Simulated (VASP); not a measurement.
Fe (space group Fm-3m): computed properties

The numbers are results of PBEsol GGA, VASP's PBE PAW potentials (set 64) (plane waves; VASP 6.6.1), not measurements.

```yaml
space_group: Fm-3m (225)
cell: a = 3.401 Å, b = 3.401 Å, c = 3.401 Å, α = 90.00°, β = 90.00°, γ = 90.00°
volume_per_atom: 9.83 Å³/atom
band gap (over mesh and band path): none (metal, semimetal or under 0.01 eV)
hill_bulk_modulus: 321 GPa
hill_shear_modulus: 177 GPa
Poisson's ratio: 0.267
density: 9.43 g/cm³
C11: 467 GPa
C12: 248 GPa
C44: 244 GPa
```

```xyz
1
Lattice="0.0000 1.7003 1.7003 1.7003 0.0000 1.7003 1.7003 1.7003 0.0000" Properties=species:S:1:pos:R:3 pbc="T T T"
Fe     0.0000     0.0000     0.0000
```

Finite-difference elastic constants of metals are sensitive to mesh and smearing; shear constants can be off by tens of GPa.

The structure comes from a measured Fe entry (Fm-3m) of the Crystallography Open Database, whose conditions weren't checked. It was relaxed first, which changed the volume by -17 %. Symmetry was kept, so distortions that lower it aren't found.
